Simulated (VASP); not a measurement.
Method: RPBE GGA, VASP's PBE PAW potentials (set 64) (plane waves; VASP).

The input files of a VASP run:

File POSCAR:
```
Mg2Ge
4.5756040
  0.0000000000   0.7071067161   0.7071067161
  0.7071067161   0.0000000000   0.7071067161
  0.7071067161   0.7071067161   0.0000000000
Mg Ge
2 1
direct
  0.2500000000   0.2500000000   0.2500000000
  0.7500000000   0.7500000000   0.7500000000
  0.0000000000   0.0000000000   1.0000000000
```

**KPOINTS**
```
k-points along high-symmetry lines
15
Line-mode
Reciprocal
  0.000000   0.000000   0.000000 ! GAMMA
  0.500000   0.000000   0.500000 ! X

  0.500000   0.000000   0.500000 ! X
  0.625000   0.250000   0.625000 ! U

  0.375000   0.375000   0.750000 ! K
  0.000000   0.000000   0.000000 ! GAMMA

  0.000000   0.000000   0.000000 ! GAMMA
  0.500000   0.500000   0.500000 ! L

  0.500000   0.500000   0.500000 ! L
  0.500000   0.250000   0.750000 ! W

  0.500000   0.250000   0.750000 ! W
  0.500000   0.000000   0.500000 ! X
```

### INCAR
```
ALGO  =  Normal
EDIFF  =  1E-7
ENCUT  =  520
GGA  =  RP
ICHARG  =  11
ISMEAR  =  0
LASPH  =  .True.
LCHARG  =  .False.
LMAXMIX  =  4
LORBIT  =  11
LREAL  =  .False.
LWAVE  =  .False.
NELM  =  100
PREC  =  Accurate
SIGMA  =  0.05
SYSTEM  =  Mg2Ge
```

POTCAR, in this order: Mg Ge_d (PBE.64 set). Program: vasp_std. Read from the step before: CHGCAR.

The resulting files:

**OSZICAR**
```
       N       E                     dE             d eps       ncg     rms          rms(c)
DAV:   1     0.774760753037E+02    0.77476E+02   -0.90118E+03  2405   0.219E+03
DAV:   2     0.292172251880E+01   -0.74554E+02   -0.72141E+02  2400   0.406E+02
DAV:   3    -0.617203681548E+01   -0.90938E+01   -0.88233E+01  2965   0.963E+01
DAV:   4    -0.642774304720E+01   -0.25571E+00   -0.25549E+00  2665   0.166E+01
DAV:   5    -0.643384839545E+01   -0.61053E-02   -0.61050E-02  3115   0.275E+00
DAV:   6    -0.643405633432E+01   -0.20794E-03   -0.20794E-03  2764   0.408E-01
DAV:   7    -0.643406837491E+01   -0.12041E-04   -0.12041E-04  3454   0.895E-02
DAV:   8    -0.643406862160E+01   -0.24669E-06   -0.24677E-06  2600   0.102E-02
DAV:   9    -0.643406863518E+01   -0.13578E-07   -0.13428E-07  2220   0.226E-03
   1 F= -.64340686E+01 E0= -.64340384E+01  d E =-.604823E-04
```

OUTCAR:
```
 val. band max:        3.3843486444   @ k =   0.0000   0.0000   0.0000

 cond. band min:       3.5879426879   @ k =   0.5000   0.0000   0.5000



 k-point     1 :       0.0000    0.0000    0.0000
  band No.  band energies     occupation
      1     -20.3475      2.00000
      2     -20.3475      2.00000
      3     -20.3475      2.00000
      4     -20.3314      2.00000
      5     -20.3314      2.00000
      6      -6.1603      2.00000
      7       3.3843      1.99773
      8       3.3843      1.99773
      9       3.3843      1.99773
     10       4.2960      0.00000
     11       6.1395      0.00000
     12       6.1395      0.00000
     13       6.1395      0.00000

 k-point     2 :       0.0357    0.0000    0.0357
  band No.  band energies     occupation
      1     -20.3475      2.00000
      2     -20.3475      2.00000
      3     -20.3475      2.00000
      4     -20.3314      2.00000
      5     -20.3314      2.00000
      6      -6.1466      2.00000
      7       3.1709      2.00000
      8       3.3323      1.99999
      9       3.3323      1.99999
     10       4.5206      0.00000
     11       6.0801      0.00000
     12       6.2135      0.00000
     13       6.2135      0.00000

 k-point     3 :       0.0714    0.0000    0.0714
  band No.  band energies     occupation
      1     -20.3476      2.00000
      2     -20.3474      2.00000
      3     -20.3474      2.00000
      4     -20.3315      2.00000
      5     -20.3314      2.00000
      6      -6.1058      2.00000
      7       2.7712      2.00000
      8       3.1920      2.00000
      9       3.1920      2.00000
     10       4.9479      0.00000
     11       5.9202      0.00000
     12       6.4192      0.00000
     13       6.4192      0.00000

 k-point     4 :       0.1071    0.0000    0.1071
  band No.  band energies     occupation
      1     -20.3476      2.00000
      2     -20.3473      2.00000
      3     -20.3473      2.00000
      4     -20.3315      2.00000
...
```

The density is held fixed in this step, so its total energy and stress have no physical meaning.

The compound is Mg2Ge in the antifluorite structure. It was relaxed first.
